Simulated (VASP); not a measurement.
Here is the system:

```xyz
6
Lattice="6.4006 0.0000 0.0000 0.0000 6.4006 0.0000 0.0000 0.0000 4.1801" Properties=species:S:1:pos:R:3 pbc="T T T"
Ca     3.2003     3.2003     2.0900
Ca     0.0000     0.0000     0.0000
Cl     4.4607     4.4607     0.0000
Cl     1.9399     1.9399     0.0000
Cl     5.1402     1.2604     2.0900
Cl     1.2604     5.1402     2.0900
```

These are r2SCAN meta-GGA, VASP's PBE PAW potentials (set 64) (plane waves; VASP 6.6.1) values and carry that method's errors. Settings: 400 eV cut-off, 5×5×7 Γ-centred mesh, Gaussian smearing of 0.010 eV, potentials Ca_sv Cl.

**Question.** Predict the energy per atom (σ→0), band gap (on the k-mesh) with the smallest direct gap where there is one.

**Answer.** 
```json
{
  "band gap (on the k-mesh)": "5.95 eV",
  "smallest direct gap (on the k-mesh)": "5.95 eV",
  "energy per atom (σ→0)": "-9.090 eV/atom"
}
```

The absolute energy has meaning only against runs of the same code, potentials and settings.

The structure comes from a computed database's CaCl2 entry (P4_2/mnm); how it stands against other phases isn't given here. It was relaxed first.
